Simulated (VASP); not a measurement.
# EuN (P1) in VASP: a series of runs

EuN is run at these levels: PBE, revPBE; tasks: single point.

Program: VASP 6.6.1. These are calculated values, not measurements. Logs are shortened: lines on timing, memory, paths and dates and some standing lists are left out, and cuts for length are marked.

## (1) The cell of the first run

The typed cell holds 2 atoms: a = 3.511 Å, b = 3.525 Å, c = 3.532 Å, α = 58.01°, β = 58.92°, γ = 59.59°.

## (2) Single point, PBE, collinear spin, ferrimagnetic start

Input file INCAR:

```
SYSTEM = EuN
PREC     = Accurate       ! precision mode
ENCUT    = 520            ! plane-wave cutoff, eV
EDIFF    = 1E-6           ! SCF threshold, eV
ISMEAR   = -1             ! smearing method
SIGMA    = 0.1            ! smearing width, eV
LREAL    = .FALSE.        ! projectors in reciprocal space
LASPH    = .TRUE.         ! aspherical terms in the spheres
NELM     = 150            ! most SCF steps
ALGO     = Normal         ! electronic algorithm
ISIF     = 2              ! what is computed and relaxed
LWAVE    = .FALSE.        ! write WAVECAR
LCHARG   = .FALSE.        ! write CHGCAR
ISPIN    = 2              ! spin polarisation
MAGMOM   = 6 -0.3         ! initial moments
LORBIT   = 11             ! projections on sites
LMAXMIX  = 6              ! l up to which the mixer works
GGA      = PE             ! functional
NBANDS   = 22             ! bands
```

Input file KPOINTS:

```
Automatic mesh
0
Gamma
  6 6 6
  0 0.5 0
```

Input file POSCAR:

```
EuN
1.0
    0.0339770000      2.4964210000      2.4686490000
    2.5256670000      0.0439060000      2.4587190000
    2.5163760000      2.4772000000      0.0531970000
Eu N
1 1
Direct
    0.0108350000      0.0499810000      0.9347270000
    0.4907620000      0.5033650000      0.4920370000
```

Potentials or basis: VASP PAW PBE potentials, release 64 (Eu, N).

Started as:

```
> cat potpaw_PBE.64/Eu/POTCAR potpaw_PBE.64/N/POTCAR > POTCAR
> mpirun -np 1 vasp_std > vasp.out
```

OUTCAR:

```text
SYSTEM = EuN
   PREC = Accurate
   ENCUT = 520
   EDIFF = 1E-6
   ISMEAR = -1
   LREAL = .FALSE.
   LASPH = .TRUE.
   NELM = 150
   ISIF = 2
   ISPIN = 2
   LORBIT = 11
   GGA = PE

 ion  position               nearest neighbor table
   1  0.011  0.050  0.935-   2 2.28   2 2.38   2 2.49   2 2.54   2 2.56   2 2.60
   2  0.491  0.503  0.492-   1 2.28   1 2.38   1 2.49   1 2.54   1 2.56   1 2.60

  LATTYP: Found a triclinic cell.
 ALAT       =     3.5110539915
 B/A-ratio  =     2.4341054899
 C/A-ratio  =     1.0058235542
 COS(alpha) =     0.0045156291
 COS(beta)  =     0.5162358273
 COS(gamma) =     0.8103730220

  Lattice vectors:

 A1 = (  -0.0339770000,  -2.4964210000,  -2.4686490000)
 A2 = (   4.9401120000,  -4.9681570000,  -4.8940310000)
 A3 = (  -2.5163760000,  -2.4772000000,  -0.0531970000)

Analysis of symmetry for initial positions (statically):
=====================================================================
 Subroutine PRICEL returns:
 Original cell was already a primitive cell.

 Routine SETGRP: Setting up the symmetry group for a
 triclinic supercell.

 Subroutine GETGRP returns: Found  1 space group operations
 (whereof  1 operations were pure point group operations)
 out of a pool of  2 trial point group operations.

The static configuration has the point symmetry C_1 .

Analysis of symmetry for dynamics (positions and initial velocities):
=====================================================================
 Subroutine PRICEL returns:
 Original cell was already a primitive cell.

 Routine SETGRP: Setting up the symmetry group for a
 triclinic supercell.

 Subroutine GETGRP returns: Found  1 space group operations
 (whereof  1 operations were pure point group operations)
 out of a pool of  2 trial point group operations.

The dynamic configuration has the point symmetry C_1 .

Analysis of structural, dynamic, and magnetic symmetry:
=====================================================================
 Subroutine PRICEL returns:
 Original cell was already a primitive cell.

 Routine SETGRP: Setting up the symmetry group for a
 triclinic supercell.

 Subroutine GETGRP returns: Found  1 space group operations
 (whereof  1 operations were pure point group operations)
 out of a pool of  2 trial point group operations.

The overall configuration has the point symmetry C_1 .

 Subroutine INISYM returns: Found  1 space group operations
 (whereof  1 operations are pure point group operations),
 and found     1 'primitive' translations

----------------------------------------------------------------------------------------

                                     Primitive cell

  volume of cell :      30.0758

  direct lattice vectors                    reciprocal lattice vectors
     0.033977000  2.496421000  2.468649000    -0.202435349  0.201248365  0.204353677
     2.525667000  0.043906000  2.458719000     0.198915313 -0.206486400  0.206071596
     2.516376000  2.477200000  0.053197000     0.200480494  0.204531466 -0.209591713

  length of vectors
     3.511053991  3.525084489  3.531500805     0.351057545  0.353085596  0.354900317

  position of ions in fractional coordinates (direct lattice)
     0.010835000  0.049981000  0.934727000
     0.490762000  0.503365000  0.492037000

  ion indices of the primitive-cell ions
   primitive index   ion index
                 1           1
                 2           2

----------------------------------------------------------------------------------------

 KPOINTS: Automatic mesh

Automatic generation of k-mesh.
 Grid dimensions read from file:
 generate k-points for:    6    6    6

 Generating k-lattice:

  Cartesian coordinates                     Fractional coordinates (reciprocal lattice)
    -0.033739225  0.033541394  0.034058946     0.166666667 -0.000000000 -0.000000000
     0.033152552 -0.034414400  0.034345266     0.000000000  0.166666667 -0.000000000
     0.033413416  0.034088578 -0.034931952     0.000000000  0.000000000  0.166666667

  Length of vectors
     0.058509591  0.058847599  0.059150053

  Shift w.r.t. Gamma in fractional coordinates (k-lattice)
     0.000000000  0.500000000  0.000000000

 Subroutine IBZKPT returns following result:
 ===========================================

 Found    108 irreducible k-points:

 Following reciprocal coordinates:
            Coordinates               Weight
 -0.000000  0.083333 -0.000000      2.000000
  0.166667  0.083333  0.000000      2.000000
  0.333333  0.083333 -0.000000      2.000000
  0.500000  0.083333  0.000000      2.000000
 -0.333333  0.083333  0.000000      2.000000
 -0.166667  0.083333  0.000000      2.000000
[... 16 lines left out ...]
 -0.333333  0.083333  0.166667      2.000000
 -0.166667  0.083333  0.166667      2.000000
 [... further k-points ...]
   k-points           NKPTS =    108   k-points in BZ     NKDIM =    108   number of bands    NBANDS=     22
   number of dos      NEDOS =    301   number of ions     NIONS =      2
   total plane-waves  NPLWV =  21952
   dimension x,y,z NGX =    28 NGY =   28 NGZ =   28
   dimension x,y,z NGXF=    56 NGYF=   56 NGZF=   56
   ions per type =               1   1
   NGX,Y,Z   is equivalent  to a cutoff of  13.26, 13.21, 13.18 a.u.
   NGXF,Y,Z  is equivalent  to a cutoff of  26.52, 26.41, 26.36 a.u.
 SYSTEM =  EuN
   PREC   = accura    normal or accurate (medium, high low for compatibility)
   ISTART =      0    job   : 0-new  1-cont  2-samecut
   ICHARG =      2    charge: 1-file 2-atom 10-const
   ISPIN  =      2    spin polarized calculation?
   LNONCOLLINEAR =      F non collinear calculations
   LSORBIT =      F    spin-orbit coupling
   LASPH  =      T    aspherical Exc in radial PAW
   ENCUT  =  520.0 eV  38.22 Ry    6.18 a.u.   6.53  6.55  6.57*2*pi/ulx,y,z
   NELM   =    150;   NELMIN=  2; NELMDL= -5     # of ELM steps
   EDIFF  = 0.1E-05   stopping-criterion for ELM
   LREAL  =      F    real-space projection
   EDIFFG = 0.1E-04   stopping-criterion for IOM
   NSW    =      0    number of steps for IOM
   IBRION =     -1    ionic relax: 0-MD 1-quasi-New 2-CG
   NFREE  =      0    steps in history (QN), initial steepest desc. (CG)
   ISIF   =      2    stress and relaxation
   ISYM   =      2    0-nonsym 1-usesym 2-fastsym
   POTIM  = 0.5000    time-step for ionic-motion
   TEBEG  =    0.0;   TEEND  =   0.0 temperature during run
   PSTRESS=    0.0 pullay stress
   NELECT =      22.0000    total number of electrons
   NUPDOWN=      -1.0000    fix difference up-down
   EMIN   =  10.00;   EMAX   =-10.00  energy-range for DOS
   EFERMI =   0.00;   METHOD = LEGACY
   ISMEAR =    -1;   SIGMA  =   0.10  broadening in eV -4-tet -1-fermi 0-gaus
   EFERMI_NEDOS =   21; number of points for ismear=-14 and -15
   IALGO  =     38    algorithm
   IMIX   =      4    mixing-type and parameters
     AMIX     =   0.40;   BMIX     =  1.00
     AMIX_MAG =   1.60;   BMIX_MAG =  1.00
  volume/ion in A,a.u.               =      15.04       101.48
  Fermi-wavevector in a.u.,A,eV,Ry     =   1.475061  2.787462 29.603632  2.175806
  Thomas-Fermi vector in A             =   2.589756
   LORBIT       =     11    0 simple, 1 ext, 2 COOP (PROOUT), +10 PAW based schemes
   GGA     = PE    functional components
   LHFCALC =     F    Hartree Fock is set to
   AEXX    =    0.0000 exact exchange contribution
   IVDW    =     0    specifies the selected vdW correction
   LEPSILON=     F    determine dielectric tensor
   LRPA    =     F    only Hartree local field effects (RPA)
 spin polarized calculation
  energy-cutoff  :      520.00
  volume of cell :       30.08
 maximum number of plane-waves:       824
 NGX is ok and might be reduce to    28
   NGX = 13   NGY = 13   NGZ = 13

 number of electron      22.0000000 magnetization       6.0013820

 Free energy of the ion-electron system (eV)
  ---------------------------------------------------
  ext. energy  EPLUGINS =         0.00000000
  ---------------------------------------------------
  free energy    TOTEN  =       -21.70064115 eV

  energy without entropy =      -21.59695444  energy(sigma->0) =      -21.64879780

 E-fermi :   3.7894     XC(G=0): -11.7118

 val. band max:        3.7784812690   @ k =  -0.3333   0.4167   0.1667
 cond. band min:       3.7895477153   @ k =  -0.1667   0.4167   0.1667
 fundamental gap:      0.0110664464
 Fermi energy:         3.7894215910

 spin component 1

 k-point     1 :      -0.0000    0.0833   -0.0000
  band No.  band energies     occupation
      1     -36.7641      1.00000
      2     -14.9412      1.00000
      3     -14.8230      1.00000
      4     -14.7833      1.00000
      5      -8.6146      1.00000
      6       2.1386      1.00000
[... 14 lines left out ...]
     21      10.3928      0.00000
     22      15.6389      0.00000

 k-point     2 :       0.1667    0.0833    0.0000
  band No.  band energies     occupation
      1     -36.7402      1.00000
      2     -15.2337      1.00000
      3     -14.8585      1.00000
      4     -14.8277      1.00000
      5      -8.2319      1.00000
      6       1.7033      1.00000
[... 14 lines left out ...]
     21      12.1172      0.00000
     22      16.7534      0.00000
[... 523 lines left out ...]
     21      14.8668      0.00000
     22      17.7282      0.00000

 k-point    24 :      -0.1667    0.0833    0.1667
  band No.  band energies     occupation
      1     -36.6847      1.00000
      2     -15.7325      1.00000
      3     -15.0010      1.00000
      4     -14.8889      1.00000
      5      -7.7056      1.00000
      6       1.0068      1.00000
[... 14 lines left out ...]
     21      13.3776      0.00000
     22      19.1262      0.00000

 [... further k-points ...]

 spin component 2

 k-point     1 :      -0.0000    0.0833   -0.0000
  band No.  band energies     occupation
      1     -33.9830      1.00000
      2     -12.9739      1.00000
      3     -12.7703      1.00000
      4     -12.7078      1.00000
      5      -8.8608      1.00000
      6       2.6690      0.99999
[... 14 lines left out ...]
     21      11.2897      0.00000
     22      16.8243      0.00000

 k-point     2 :       0.1667    0.0833    0.0000
  band No.  band energies     occupation
      1     -33.9526      1.00000
      2     -13.4087      1.00000
      3     -12.8008      1.00000
      4     -12.7667      1.00000
      5      -8.3698      1.00000
      6       1.9296      1.00000
[... 14 lines left out ...]
     21      12.8521      0.00000
     22      17.8856      0.00000
[... 523 lines left out ...]
     21      15.7101      0.00000
     22      18.6535      0.00000

 k-point    24 :      -0.1667    0.0833    0.1667
  band No.  band energies     occupation
      1     -33.8826      1.00000
      2     -14.0306      1.00000
      3     -12.9801      1.00000
      4     -12.8391      1.00000
      5      -7.8081      1.00000
      6       1.0928      1.00000
[... 14 lines left out ...]
     21      14.0893      0.00000
     22      20.2588      0.00000

 [... further k-points ...]

------------------------ aborting loop because EDIFF is reached ----------------------------------------

  FORCE on cell =-STRESS in cart. coord.  units (eV):
  Direction    XX          YY          ZZ          XY          YZ          ZX
  --------------------------------------------------------------------------------------
  -------------------------------------------------------------------------------------
  Total        1.0422523      1.8789867      2.8710952     -0.1740351     -0.3008692     -0.2389187
  in kB       55.5221656    100.0961186    152.9470575     -9.2710786    -16.0277017    -12.7275166
  external PRESSURE =     102.8551139 kB  Pullay stress =       0.0000000 kB

 VOLUME and BASIS-vectors are now :
 -----------------------------------------------------------------------------
  energy-cutoff  :      520.00
  volume of cell :       30.08
      direct lattice vectors                 reciprocal lattice vectors
     0.033977000  2.496421000  2.468649000    -0.202435349  0.201248365  0.204353677
     2.525667000  0.043906000  2.458719000     0.198915313 -0.206486400  0.206071596
     2.516376000  2.477200000  0.053197000     0.200480494  0.204531466 -0.209591713

 POSITION                                       TOTAL-FORCE (eV/Angst)
 -----------------------------------------------------------------------------------
      2.47873      2.34475      0.19936         0.033489      0.225776     -0.631575
      2.52616      2.46612      2.47533        -0.033489     -0.225776      0.631575
 -----------------------------------------------------------------------------------
    total drift:                                0.000066      0.000198     -0.000034

  FREE ENERGIE OF THE ION-ELECTRON SYSTEM (eV)
  ---------------------------------------------------
  free  energy   TOTEN  =       -21.7006411506 eV

  energy  without entropy=      -21.5969544416  energy(sigma->0) =      -21.64879780

 total charge

# of ion       s       p       d       f       tot
--------------------------------------------------
    1        2.057   5.774   0.638   6.273  14.743
    2        1.267   2.381   0.000   0.000   3.648
--------------------------------------------------
tot          3.324   8.155   0.638   6.273  18.391

 magnetization (x)

# of ion       s       p       d       f       tot
--------------------------------------------------
    1       -0.009  -0.103   0.107   6.119   6.114
    2       -0.015  -0.283   0.000   0.000  -0.297
--------------------------------------------------
tot         -0.023  -0.386   0.107   6.119   5.817
```

Wall time 6.7 min (1 thread of Intel Xeon Platinum 8259CL at 2.50GHz (Skylake/Cascade Lake), shared host); peak memory 0.28 GiB.

What came out:

```yaml
Free_energy: -21.7006 eV
Pressure: 10.3 GPa
Largest_force: 0.672 eV/Å
Band_gap_on_the_k_mesh: zero (filled and empty bands overlap)
Net_moment: 6.00 μB per cell
Site_moments: Eu +6.11; N -0.30 μB
Valence_electrons_inside_the_program's_atomic_spheres: Eu 14.74; N 3.65
```

Forces in eV/Å, atoms in the order of the input:
```
Eu   0.033  0.226 -0.632
N   -0.033 -0.226  0.632
```

Stress tensor (GPa, compression positive):
```
 5.55 -0.93 -1.27
-0.93 10.01 -1.60
-1.27 -1.60 15.29
```

Levels at points of the mesh, in eV from the Fermi level:
Spin up:
```csv
k point,band 11,band 12,band 13,band 14,band 15,band 16,band 17,band 18
"(0.00, 0.08, 0.00)",-0.37,-0.35,0.73,0.95,1.12,3.28,3.50,3.89
```
Spin down:
```tsv
k point	band 6	band 7	band 8	band 9	band 10	band 11
(0.00, 0.08, 0.00)	-1.12	-0.94	-0.81	3.42	3.86	4.02
```

Caveat: the k points lie up to 0.37 Å⁻¹ apart; spin-orbit coupling is left out, which moves the levels of the heavy elements; a cell with one magnetic atom can't hold antiferromagnetic order, which such compounds often take; without U or exact exchange the f levels are misplaced, which can shift volumes.

## (3) Single point, revPBE, collinear spin, ferrimagnetic start

Input file INCAR:

```
SYSTEM = EuN
  ALGO = Normal
  EDIFF = 1E-7
  ENCUT = 520
  GGA = RE
  ISIF = 2
  ISMEAR = -1
  ISPIN = 2
  LASPH = .True.
  LCHARG = .False.
  LMAXMIX = 6
  LORBIT = 11
  LREAL = .False.
  LWAVE = .False.
  MAGMOM = 6 -0.3
  NBANDS = 22
  NELM = 150
  PREC = Accurate
  SIGMA = 0.1
```

KPOINTS is that of step 2.

POSCAR is that of step 2.

Potentials or basis: VASP PAW PBE potentials, release 64 (Eu, N).

Started as:

```
> cat potpaw_PBE.64/Eu/POTCAR potpaw_PBE.64/N/POTCAR > POTCAR
> mpirun -np 1 vasp_std > vasp.out
```

Run time: 6.2 min. Hardware: 1 thread of Intel Xeon Platinum 8259CL at 2.50GHz (Skylake/Cascade Lake), shared host; peak memory 0.27 GiB.

The run converged. Its results:

| Quantity | Value |
| --- | --- |
| Free energy | -21.0199 eV |
| Pressure | 12.8 GPa |
| Largest force | 0.685 eV/Å |
| Band gap on the k mesh | zero (filled and empty bands overlap) |
| Net moment | 6.00 μB per cell |
| Site moments | Eu +6.12; N -0.31 μB |
| Valence electrons inside the program's atomic spheres | Eu 14.76; N 3.65 |

Forces in eV/Å, atoms in the order of the input:
```
Eu   0.035  0.233 -0.643
N   -0.035 -0.233  0.643
```

Stress tensor (GPa, compression positive):
```
 8.09 -0.93 -1.26
-0.93 12.56 -1.59
-1.26 -1.59 17.82
```

Levels at points of the mesh, in eV from the Fermi level:
Spin up:
| k point | band 12 | band 13 | band 14 | band 15 | band 16 | band 17 |
| --- | --- | --- | --- | --- | --- | --- |
| (0.00, 0.08, 0.00) | -0.36 | 0.74 | 0.95 | 1.13 | 3.31 | 3.52 |
Spin down:
```csv
k point,band 6,band 7,band 8,band 9,band 10,band 11
"(0.00, 0.08, 0.00)",-1.13,-0.95,-0.83,3.48,3.91,4.07
```

Caveat: the k points lie up to 0.37 Å⁻¹ apart; the PAW data sets were made with another functional, which shifts forces and pressure a little; spin-orbit coupling is left out, which moves the levels of the heavy elements; a cell with one magnetic atom can't hold antiferromagnetic order, which such compounds often take; without U or exact exchange the f levels are misplaced, which can shift volumes. With open d or f shells a metallic result of revPBE can be an artefact of self-interaction; +U or a hybrid may open a gap.
